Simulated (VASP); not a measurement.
Computed with PBE GGA, VASP's PBE PAW potentials (set 64) (plane waves; VASP).

VASP ran on this input.

### INCAR
```
SYSTEM = BN
PREC = Accurate; ENCUT = 600; LREAL = .False.
LASPH = .True.
EDIFF = 1E-7; NELM = 100; ALGO = Normal
ISMEAR = 0; SIGMA = 0.05
GGA = PE
ISIF = 2
LWAVE = .False.; LCHARG = .False.
```

**KPOINTS**
```
Automatic mesh
0
Gamma
12 12 12
0 0 0
```

File POSCAR:
```
BN
1
    0.0000000000     1.8489719890     1.8127176363
    1.8489719890     0.0000000000     1.8127176363
    1.8489719890     1.8489719890     0.0000000000
B N
1 1
Direct
  0.0000000000   0.0000000000   0.0000000000
  0.2500000000   0.2500000000   0.2500000000
```

POTCAR, in this order: B N (PBE.64 set). Program: vasp_std.

Task: Estimate the energy per atom (σ→0), pressure.

Result: 
| Item | Result |
|---|---|
| energy per atom (σ→0) | -8.714 eV/atom |
| pressure | -140.2 kbar |

**OSZICAR**
```
...
DAV:   7    -0.174408613798E+02    0.58800E-01   -0.71696E-02  3392   0.275E+00    0.183E+00
DAV:   8    -0.174277967067E+02    0.13065E-01   -0.39153E-02  3192   0.181E+00    0.167E-01
DAV:   9    -0.174279845428E+02   -0.18784E-03   -0.61825E-04  2768   0.260E-01    0.714E-02
DAV:  10    -0.174280661389E+02   -0.81596E-04   -0.14506E-04  3816   0.128E-01    0.150E-02
DAV:  11    -0.174280713715E+02   -0.52327E-05   -0.89982E-06  3056   0.296E-02    0.702E-03
DAV:  12    -0.174280713539E+02    0.17629E-07   -0.16391E-06  3248   0.111E-02    0.472E-04
DAV:  13    -0.174280713729E+02   -0.18947E-07   -0.30401E-08  1352   0.202E-03
   1 F= -.17428071E+02 E0= -.17428071E+02  d E =-.242566E-21
```

The compound is BN in the zinc blende structure. This cell was strained or had an atom moved on purpose.
